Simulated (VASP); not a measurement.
# CrO2: cell size against the level of theory, part 3 of 9

Which functional gives the lattice of CrO2 as experiment finds it, and is a dearer one worth its cost? The start is a cell from a database of measured crystal structures.

VASP 6.6.1, plane waves and PAW; the level of theory is named at each step.

So far. Step 2 (Magnetic order: ferromagnetic): The run ends ferromagnetic with a largest moment of 2.32 μB, and the mesh shows no gap. Step 3 (Magnetic order: antiferromagnetic within the cell): The energy lies +57.4 meV an atom from the first pattern. The run ends antiferromagnetic with a largest moment of 2.01 μB, and the mesh shows a gap of 0.10 eV.

**4. Magnetic order: antiferromagnetic, q = (0, 0, 1/2)**

Level of this step: LDA, DFT+U (Cr d 4 eV), spin-polarised from an antiferromagnetic start; plane waves and PAW (Cr_pv, O) (VASP).

System of this step: CrO2. Symmetry: P4_2/mnm, No. 136, tetragonal system. Conventional cell: a = 4.421 Å, b = 4.421 Å, c = 2.917 Å, α = 90.00°, β = 90.00°, γ = 90.00°. Cr has 6 O at 1.88 to 1.92 Å nearest. O has 3 Cr at 1.88 to 1.92 Å nearest. Farther neighbours and most contacts between anions are not listed.

Next, a pattern with opposite moments, which needs a doubled cell; q is given in the reciprocal vectors of the primitive cell.

File INCAR:

```
SYSTEM = CrO2
PREC = Accurate
ENCUT = 520
EDIFF = 1E-06
NELM = 100
ISMEAR = -1
SIGMA = 0.05
LREAL = .FALSE.
ALGO = Normal
GGA = CA
NBANDS = 66
ISPIN = 2
MAGMOM = 3 -3 3 -3 0 0 0 0 0 0 0 0
LDAU = .TRUE.
LDAUTYPE = 2
LDAUL = 2 -1
LDAUU = 4 0
LDAUJ = 0 0
LDAUPRINT = 1
LASPH = .TRUE.
LMAXMIX = 4
LORBIT = 11
LWAVE = .FALSE.
LCHARG = .FALSE.
KPAR = 8
ISIF = 2
```

File POSCAR:

```
CrO2
1.0
    4.4210000000      0.0000000000      0.0000000000
    0.0000000000      4.4210000000      0.0000000000
    0.0000000000      0.0000000000      5.8340000000
Cr O
4 8
Direct
    0.0000000000      0.0000000000      0.0000000000
    0.0000000000      0.0000000000      0.5000000000
    0.5000000000      0.5000000000      0.2500000000
    0.5000000000      0.5000000000      0.7500000000
    0.3010000000      0.3010000000      0.0000000000
    0.3010000000      0.3010000000      0.5000000000
    0.1990000000      0.8010000000      0.2500000000
    0.1990000000      0.8010000000      0.7500000000
    0.6990000000      0.6990000000      0.0000000000
    0.6990000000      0.6990000000      0.5000000000
    0.8010000000      0.1990000000      0.2500000000
    0.8010000000      0.1990000000      0.7500000000
```

File KPOINTS:

```
Automatic mesh
0
Gamma
5 5 4
0 0 0
```

PAW data sets: Cr_pv and O (PBE family, release 64).

Started as:

```console
> mpirun -np 8 vasp_std
```

Output:

```text
[banner, memory and clock lines left out]
running    8 mpi-ranks, on    1 nodes
 distrk:  each k-point on    1 cores,    8 groups
 distr:  one band on    1 cores,    1 groups

 POSCAR found type information on POSCAR CrO
 POSCAR found :  2 types and      12 ions
 [... a notice as in an earlier step ...]

 [... a notice as in an earlier step ...]

 LDA part: xc-table for (Slater(with rela. corr.)+CA(PZ))
 , standard interpolation
 POSCAR, INCAR and KPOINTS ok, starting setup
 FFT: planning ... GRIDC
 FFT: planning ... GRID_SOFT
 FFT: planning ... GRID
 WAVECAR not read
 entering main loop
       N       E                     dE             d eps       ncg     rms          rms(c)
DAV:   1     0.132538951302E+04    0.13254E+04   -0.50639E+04  4752   0.165E+03
DAV:   2     0.267698346202E+02   -0.12986E+04   -0.11853E+04  5032   0.512E+02
DAV:   3    -0.120845941116E+03   -0.14762E+03   -0.14193E+03  5184   0.184E+02
DAV:   4    -0.125719663101E+03   -0.48737E+01   -0.48258E+01  5288   0.321E+01
DAV:   5    -0.125836045341E+03   -0.11638E+00   -0.11627E+00  6590   0.457E+00    0.605E+01
DAV:   6    -0.107831656472E+03    0.18004E+02   -0.16052E+02  5700   0.934E+01    0.472E+01
DAV:   7    -0.100138508567E+03    0.76931E+01   -0.64241E+01  5132   0.849E+01    0.261E+01
DAV:   8    -0.980154618767E+02    0.21230E+01   -0.92948E+00  5046   0.193E+01    0.116E+01
DAV:   9    -0.972664005242E+02    0.74906E+00   -0.20315E+00  6846   0.151E+01    0.524E+00
DAV:  10    -0.973552676041E+02   -0.88867E-01   -0.65853E-01  5600   0.632E+00    0.273E+00
DAV:  11    -0.973771715897E+02   -0.21904E-01   -0.63425E-02  5838   0.163E+00    0.165E+00
DAV:  12    -0.973828832048E+02   -0.57116E-02   -0.11094E-02  5670   0.833E-01    0.684E-01
DAV:  13    -0.973855535041E+02   -0.26703E-02   -0.14916E-03  6018   0.292E-01    0.337E-01
DAV:  14    -0.973858068666E+02   -0.25336E-03   -0.77057E-04  5568   0.178E-01    0.192E-01
DAV:  15    -0.973861146779E+02   -0.30781E-03   -0.45266E-04  6004   0.130E-01    0.907E-02
DAV:  16    -0.973862107925E+02   -0.96115E-04   -0.14749E-04  5758   0.125E-01    0.408E-02
DAV:  17    -0.973862209270E+02   -0.10134E-04   -0.63588E-05  5852   0.504E-02    0.263E-02
DAV:  18    -0.973862199262E+02    0.10007E-05   -0.98589E-06  5274   0.169E-02    0.129E-02
DAV:  19    -0.973862193199E+02    0.60632E-06   -0.16837E-06  3496   0.120E-02
   1 F= -.97386219E+02 E0= -.97384552E+02  d E =-.333495E-02  mag=    -0.0000
```

Elapsed: 40 s, on 8 MPI ranks of Intel Xeon 6975P-C (Granite Rapids), shared host; peak memory 2.6 GiB.

From OUTCAR (step 4):

```text
  LATTYP: Found a simple tetragonal cell.
 ALAT       =     4.4210000000
 C/A-ratio  =     1.3196109477

 Found     18 irreducible k-points:

   k-points           NKPTS =     18   k-points in BZ     NKDIM =     18   number of bands    NBANDS=     66

   dimension x,y,z NGX =    36 NGY =   36 NGZ =   48
   dimension x,y,z NGXF=    72 NGYF=   72 NGZF=   96

   ENCUT  =  520.0 eV  38.22 Ry    6.18 a.u.   8.22  8.22 10.85*2*pi/ulx,y,z

   NELECT =      96.0000    total number of electrons

atom =   1  type =  1  l = 2

 onsite density matrix

spin component  1

  0.6067  0.0000  0.2555  0.0000  0.0000
  0.0000  0.6694  0.0000  0.2664  0.0000
  0.2555  0.0000  0.7623 -0.0000 -0.0000
  0.0000  0.2664 -0.0000  0.6694  0.0000
  0.0000  0.0000 -0.0000  0.0000  0.3235

spin component  2

  0.2732 -0.0000 -0.1230 -0.0000  0.0000
 -0.0000  0.2090 -0.0000 -0.1077 -0.0000
 -0.1230 -0.0000  0.1415  0.0000 -0.0000
 -0.0000 -0.1077  0.0000  0.2090 -0.0000
  0.0000 -0.0000 -0.0000 -0.0000  0.1491

 occupancies and eigenvectors

  o =  0.0679  v =  0.0000  0.0000  0.0000  0.0000  0.0000  0.5138  0.0000  0.8579  0.0000  0.0000      0.0000  0.0000  0.0000  0.0000  0.0000  0.0000  0.0000  0.0000  0.0000  0.0000
  o =  0.1014  v =  0.0000  0.0000  0.0000  0.0000  0.0000  0.0000 -0.7071  0.0000 -0.7071  0.0000      0.0000  0.0000  0.0000  0.0000  0.0000  0.0000  0.0000  0.0000  0.0000  0.0000
  o =  0.1491  v =  0.0000  0.0000  0.0000  0.0000  0.0000  0.0000 -0.0000  0.0000 -0.0000 -1.0000      0.0000  0.0000  0.0000  0.0000  0.0000  0.0000  0.0000  0.0000  0.0000  0.0000
  o =  0.3167  v =  0.0000  0.0000  0.0000  0.0000  0.0000 -0.0000  0.7071 -0.0000 -0.7071 -0.0000      0.0000  0.0000  0.0000  0.0000  0.0000  0.0000  0.0000  0.0000  0.0000  0.0000
  o =  0.3235  v =  0.0000 -0.0000  0.0000  0.0000 -1.0000  0.0000  0.0000  0.0000  0.0000  0.0000      0.0000  0.0000  0.0000  0.0000  0.0000  0.0000  0.0000  0.0000  0.0000  0.0000
  o =  0.3469  v =  0.0000  0.0000  0.0000  0.0000  0.0000 -0.8579 -0.0000  0.5138  0.0000 -0.0000      0.0000  0.0000  0.0000  0.0000  0.0000  0.0000  0.0000  0.0000  0.0000  0.0000
  o =  0.4030  v =  0.0000  0.7071  0.0000 -0.7071 -0.0000  0.0000  0.0000  0.0000  0.0000  0.0000      0.0000  0.0000  0.0000  0.0000  0.0000  0.0000  0.0000  0.0000  0.0000  0.0000
  o =  0.4174  v = -0.8035  0.0000  0.5953  0.0000  0.0000  0.0000  0.0000  0.0000  0.0000  0.0000      0.0000  0.0000  0.0000  0.0000  0.0000  0.0000  0.0000  0.0000  0.0000  0.0000
  o =  0.9358  v =  0.0000 -0.7071  0.0000 -0.7071  0.0000  0.0000  0.0000  0.0000  0.0000  0.0000      0.0000  0.0000  0.0000  0.0000  0.0000  0.0000  0.0000  0.0000  0.0000  0.0000
  o =  0.9516  v = -0.5953  0.0000 -0.8035 -0.0000 -0.0000  0.0000  0.0000  0.0000  0.0000  0.0000      0.0000  0.0000  0.0000  0.0000  0.0000  0.0000  0.0000  0.0000  0.0000  0.0000

atom =   2  type =  1  l = 2

 onsite density matrix

spin component  1

spin component  2

  0.6067  0.0000  0.2555 -0.0000 -0.0000
  0.0000  0.6694  0.0000  0.2664  0.0000
  0.2555  0.0000  0.7623 -0.0000  0.0000
 -0.0000  0.2664 -0.0000  0.6694  0.0000
 -0.0000  0.0000  0.0000  0.0000  0.3235

 occupancies and eigenvectors

  o =  0.0679  v =  0.5138  0.0000  0.8579  0.0000  0.0000  0.0000  0.0000  0.0000  0.0000  0.0000      0.0000  0.0000  0.0000  0.0000  0.0000  0.0000  0.0000  0.0000  0.0000  0.0000
  o =  0.1014  v =  0.0000 -0.7071  0.0000 -0.7071  0.0000  0.0000  0.0000  0.0000  0.0000  0.0000      0.0000  0.0000  0.0000  0.0000  0.0000  0.0000  0.0000  0.0000  0.0000  0.0000
  o =  0.1491  v =  0.0000 -0.0000  0.0000  0.0000 -1.0000  0.0000  0.0000  0.0000  0.0000  0.0000      0.0000  0.0000  0.0000  0.0000  0.0000  0.0000  0.0000  0.0000  0.0000  0.0000
  o =  0.3167  v =  0.0000  0.7071  0.0000 -0.7071 -0.0000  0.0000  0.0000  0.0000  0.0000  0.0000      0.0000  0.0000  0.0000  0.0000  0.0000  0.0000  0.0000  0.0000  0.0000  0.0000
  o =  0.3235  v =  0.0000  0.0000  0.0000  0.0000  0.0000  0.0000 -0.0000  0.0000  0.0000  1.0000      0.0000  0.0000  0.0000  0.0000  0.0000  0.0000  0.0000  0.0000  0.0000  0.0000
  o =  0.3469  v = -0.8579 -0.0000  0.5138  0.0000 -0.0000  0.0000  0.0000  0.0000  0.0000  0.0000      0.0000  0.0000  0.0000  0.0000  0.0000  0.0000  0.0000  0.0000  0.0000  0.0000
  o =  0.4030  v =  0.0000  0.0000  0.0000  0.0000  0.0000  0.0000  0.7071 -0.0000 -0.7071  0.0000      0.0000  0.0000  0.0000  0.0000  0.0000  0.0000  0.0000  0.0000  0.0000  0.0000
  o =  0.4174  v =  0.0000  0.0000  0.0000  0.0000  0.0000 -0.8035  0.0000  0.5953 -0.0000 -0.0000      0.0000  0.0000  0.0000  0.0000  0.0000  0.0000  0.0000  0.0000  0.0000  0.0000
  o =  0.9358  v =  0.0000  0.0000  0.0000  0.0000  0.0000  0.0000  0.7071  0.0000  0.7071  0.0000      0.0000  0.0000  0.0000  0.0000  0.0000  0.0000  0.0000  0.0000  0.0000  0.0000
  o =  0.9516  v =  0.0000  0.0000  0.0000  0.0000  0.0000 -0.5953  0.0000 -0.8035  0.0000  0.0000      0.0000  0.0000  0.0000  0.0000  0.0000  0.0000  0.0000  0.0000  0.0000  0.0000

atom =   3  type =  1  l = 2

 onsite density matrix

spin component  1

  0.6067  0.0000 -0.2555 -0.0000 -0.0000
  0.0000  0.6694 -0.0000 -0.2664 -0.0000
 -0.2555 -0.0000  0.7623 -0.0000  0.0000
 -0.0000 -0.2664 -0.0000  0.6694  0.0000
 -0.0000 -0.0000  0.0000  0.0000  0.3235

spin component  2

  0.2732 -0.0000  0.1230  0.0000  0.0000
[...]
o =  0.3469  v = -0.8579 -0.0000 -0.5138 -0.0000  0.0000  0.0000  0.0000  0.0000  0.0000  0.0000      0.0000  0.0000  0.0000  0.0000  0.0000  0.0000  0.0000  0.0000  0.0000  0.0000
  o =  0.4030  v =  0.0000  0.0000  0.0000  0.0000  0.0000  0.0000  0.7071 -0.0000  0.7071 -0.0000      0.0000  0.0000  0.0000  0.0000  0.0000  0.0000  0.0000  0.0000  0.0000  0.0000
  o =  0.4174  v =  0.0000  0.0000  0.0000  0.0000  0.0000  0.8035 -0.0000  0.5953  0.0000  0.0000      0.0000  0.0000  0.0000  0.0000  0.0000  0.0000  0.0000  0.0000  0.0000  0.0000
  o =  0.9358  v =  0.0000  0.0000  0.0000  0.0000  0.0000  0.0000 -0.7071 -0.0000  0.7071  0.0000      0.0000  0.0000  0.0000  0.0000  0.0000  0.0000  0.0000  0.0000  0.0000  0.0000
  o =  0.9516  v =  0.0000  0.0000  0.0000  0.0000  0.0000 -0.5953 -0.0000  0.8035  0.0000  0.0000      0.0000  0.0000  0.0000  0.0000  0.0000  0.0000  0.0000  0.0000  0.0000  0.0000

 E-fermi :   4.8595

 spin component 1
 k-point     1 :       0.0000    0.0000    0.0000
  band No.  band energies     occupation
    ...
     44       4.1019      1.00000
     45       4.1019      1.00000
     46       4.1965      1.00000
     47       4.1965      1.00000
     48       4.7065      0.95514
     49       5.0454      0.02368
     50       6.0846      0.00000
     51       6.8484      0.00000
     52       7.1582      0.00000
     53       7.3002      0.00000
    ...

 k-point     2 :       0.2000    0.0000    0.0000
  band No.  band energies     occupation
    ...
     44       3.5255      1.00000
     45       3.9311      1.00000
     46       4.1437      1.00000
     47       4.3728      0.99994
     48       4.5401      0.99832
     49       5.3191      0.00010
     50       5.9765      0.00000
     51       7.1172      0.00000
     52       7.1813      0.00000
     53       7.3519      0.00000
    ...

 k-point     3 :       0.4000    0.0000    0.0000
  band No.  band energies     occupation
    ...
     44       3.3226      1.00000
     45       3.7868      1.00000
     46       4.0043      1.00000
     47       4.1029      1.00000
     48       4.1550      1.00000
     49       5.5965      0.00000
     50       5.7897      0.00000
     51       7.1546      0.00000
     52       7.2347      0.00000
     53       7.4065      0.00000
    ...

 k-point     4 :       0.2000    0.2000    0.0000
  band No.  band energies     occupation
    ...
     44       3.4670      1.00000
     45       3.5440      1.00000
     46       3.8936      1.00000
     47       4.3533      0.99996
     48       4.5211      0.99885
     49       5.5301      0.00000
     50       5.9194      0.00000
     51       7.1768      0.00000
     52       7.1847      0.00000
     53       7.2743      0.00000
    ...

  Total       -4.4188880     -4.4188880     -2.5908815     -0.0000000      0.0000000      0.0000000
  in kB      -62.0892082    -62.0892082    -36.4041317     -0.0000000      0.0000000      0.0000000
  external PRESSURE =     -53.5275161 kB  Pullay stress =       0.0000000 kB

  energy-cutoff  :      520.00
  volume of cell :      114.03
      direct lattice vectors                 reciprocal lattice vectors
     4.421000000  0.000000000  0.000000000     0.226193169  0.000000000  0.000000000
     0.000000000  4.421000000  0.000000000     0.000000000  0.226193169  0.000000000
     0.000000000  0.000000000  5.834000000     0.000000000  0.000000000  0.171408982

 POSITION                                       TOTAL-FORCE (eV/Angst)
 -----------------------------------------------------------------------------------
      0.00000      0.00000      0.00000         0.000000      0.000000      0.300338
      0.00000      0.00000      2.91700         0.000000      0.000000      0.300338
      2.21050      2.21050      1.45850         0.000000      0.000000     -0.300338
      2.21050      2.21050      4.37550         0.000000      0.000000     -0.300338
      1.33072      1.33072      0.00000        -0.247803     -0.247803     -0.043614
      1.33072      1.33072      2.91700        -0.247803     -0.247803     -0.043614
      0.87978      3.54122      1.45850         0.247803     -0.247803      0.043614
      0.87978      3.54122      4.37550         0.247803     -0.247803      0.043614
      3.09028      3.09028      0.00000         0.247803      0.247803     -0.043614
      3.09028      3.09028      2.91700         0.247803      0.247803     -0.043614
      3.54122      0.87978      1.45850        -0.247803      0.247803      0.043614
      3.54122      0.87978      4.37550        -0.247803      0.247803      0.043614
 -----------------------------------------------------------------------------------
    total drift:                               -0.000000     -0.000000     -0.000000

  FREE ENERGIE OF THE ION-ELECTRON SYSTEM (eV)
  ---------------------------------------------------
  free  energy   TOTEN  =       -97.3862193199 eV

  energy  without entropy=      -97.3828843708  energy(sigma->0) =      -97.38455185

 total charge
# of ion       s       p       d       tot
------------------------------------------
    1        0.347   6.490   3.976  10.812
    2        0.347   6.490   3.976  10.812
    3        0.347   6.490   3.976  10.812
    4        0.347   6.490   3.976  10.812
    5        1.556   3.458   0.000   5.014
    6        1.556   3.458   0.000   5.014
    7        1.556   3.458   0.000   5.014
    8        1.556   3.458   0.000   5.014
    9        1.556   3.458   0.000   5.014
   10        1.556   3.458   0.000   5.014
   11        1.556   3.458   0.000   5.014
   12        1.556   3.458   0.000   5.014
--------------------------------------------------
tot         13.833  53.624  15.902  83.359

 magnetization (x)
# of ion       s       p       d       tot
------------------------------------------
    1        0.007   0.017   2.046   2.071
    2       -0.007  -0.017  -2.046  -2.071
    3        0.007   0.017   2.046   2.071
    4       -0.007  -0.017  -2.046  -2.071
    5       -0.002  -0.058   0.000  -0.060
    6        0.002   0.058   0.000   0.060
    7       -0.002  -0.058   0.000  -0.060
    8        0.002   0.058   0.000   0.060
    9       -0.002  -0.058   0.000  -0.060
   10        0.002   0.058   0.000   0.060
   11       -0.002  -0.058   0.000  -0.060
   12        0.002   0.058   0.000   0.060
--------------------------------------------------
tot          0.000   0.000   0.000   0.000

[... 2 parts as in an earlier step ...]

[... 6 further parts left out ...]
```

At this level the cell is under a tension of 5.4 GPa, so at these settings it is away from equilibrium.

Numbers from this step:

- SCF cycles: 19
- electrons: 96
- bands: 66
- irreducible k-points: 18
- symmetry operations: 8
- free energy (TOTEN): -97.3862 eV
- energy at zero smearing: -97.3846 eV
- Fermi energy: 4.859 eV
- pressure: -5.353 GPa
- conduction bottom at k: 0, 0, 0.5
- least direct gap at k: 0, 0, 0.5
- gap on the k-mesh: 0.1424 eV
- least direct gap on the k-mesh: 0.1424 eV

Spin moment in the PAW sphere by atom:

| atom | spin moment in the PAW sphere (μB) |
| --- | --- |
| Cr1 | 2.07 |
| Cr2 | -2.07 |
| Cr3 | 2.07 |
| Cr4 | -2.07 |
| O5 | -0.06 |
| O6 | 0.06 |
| O7 | -0.06 |
| O8 | 0.06 |
| O9 | -0.06 |
| O10 | 0.06 |
| O11 | -0.06 |
| O12 | 0.06 |

Force by atom:

| atom | x (eV/Å) | y (eV/Å) | z (eV/Å) | size |
| --- | --- | --- | --- | --- |
| Cr1 | 0.000 | 0.000 | 0.300 | 0.300 |
| Cr2 | 0.000 | 0.000 | 0.300 | 0.300 |
| Cr3 | 0.000 | 0.000 | -0.300 | 0.300 |
| Cr4 | 0.000 | 0.000 | -0.300 | 0.300 |
| O5 | -0.248 | -0.248 | -0.044 | 0.353 |
| O6 | -0.248 | -0.248 | -0.044 | 0.353 |
| O7 | 0.248 | -0.248 | 0.044 | 0.353 |
| O8 | 0.248 | -0.248 | 0.044 | 0.353 |
| O9 | 0.248 | 0.248 | -0.044 | 0.353 |
| O10 | 0.248 | 0.248 | -0.044 | 0.353 |
| O11 | -0.248 | 0.248 | 0.044 | 0.353 |
| O12 | -0.248 | 0.248 | 0.044 | 0.353 |

The energy lies +42.6 meV an atom from the first pattern. The run ends antiferromagnetic with a largest moment of 2.07 μB, and the mesh shows a gap of 0.14 eV.

[end of part 3 of 9]

[Lines on the potential files, build, host, timing and source positions are cut from VASP's logs without a mark.]

[Logs are printed without paths, hosts, clocks, repeated set-up lines and the standing remarks that a program may print on its own settings, such as how far it seeks lower states.]

[Hosts, paths, dates, database ids (printed as entryN), source tags and the programs' standing remarks are cut or masked in the printed files.]

[A measured line is paired with the nearest computed mode of its activity, which favours agreement.]

[In band tables of VASP the shares of atoms and orbitals are scaled to a sum of 1 inside the atoms' spheres.]
